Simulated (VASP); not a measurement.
```
ZnS
1.0
    1.92249    -3.32985     0.00000
    1.92249     3.32985     0.00000
    0.00000     0.00000     6.29915
Zn S
2 2
Cartesian
  1.92249  -0.90995   3.15032
  1.92249   1.10995   0.00074
  1.92249  -1.10995   5.51101
  1.92249   1.10995   2.36144
```

These are PBE GGA, VASP's PBE PAW potentials (set 64) (plane waves; VASP) values and carry that method's errors. Run with 480 eV cut-off, 6×6×4 Γ-centred mesh, Gaussian smearing of 0.050 eV, potentials Zn S.

Task: Which forces act on the atoms, in eV/Å?

Result: 
```csv
atom,Fx,Fy,Fz
Zn1,0.000,-1.498,0.314
Zn2,0.000,-0.034,0.009
S3,0.000,0.055,-0.050
S4,0.000,1.477,-0.273
```

Task: Give the stress tensor in GPa (positive for a compressed cell).

Result: 
```
-0.96   0.00   0.00
 0.00   3.53  -1.92
 0.00  -1.92   0.47
```
The pressure is its mean diagonal, 1.01 GPa.

The compound is ZnS in the wurtzite structure, the high-temperature form. This cell was strained or had an atom moved on purpose.
